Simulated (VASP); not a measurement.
A convergence study with VASP on Sn (diamond): one setting is varied, all else stays as given below, so the limit is that of these other settings.

```xyz
2
Lattice="0.0000 3.2445 3.2445 3.2445 0.0000 3.2445 3.2445 3.2445 0.0000" Properties=species:S:1:pos:R:3 pbc="T T T"
Sn     0.0000     0.0000     0.0000
Sn     1.6222     1.6222     1.6222
```

The numbers are results of PBE GGA, VASP's PBE PAW potentials (set 64) (plane waves; VASP), not measurements. The tightest run used: 550 eV cut-off, 12×12×12 Monkhorst-Pack mesh, Gaussian smearing of 0.050 eV, potentials Sn_d.

| setting | E (eV/atom) | pressure (GPa) | irreducible k-points |
|---|---|---|---|
| 1×1×1 mesh | 4.0027 | 62.08 | 1 |
| 2×2×2 mesh | -3.7231 | 3.23 | 2 |
| 3×3×3 mesh | -3.5248 | 4.85 | 4 |
| 4×4×4 mesh | -3.8167 | 3.14 | 10 |
| 5×5×5 mesh | -3.7812 | 3.44 | 10 |
| 6×6×6 mesh | -3.8208 | 3.18 | 28 |

### Question
These are the cheaper rows. Estimate the results at 12×12×12 mesh, and how far the last row shown lies from them.

### Answer

```
quantity        tightest run  last row shown is off by
--------------  ------------  ------------------------
E (eV/atom)          -3.8215                    0.0008
pressure (GPa)          3.19                     -0.01
```

The compound is Sn in the diamond structure, grey tin, stable below 13 °C. The cell was not relaxed at this level.
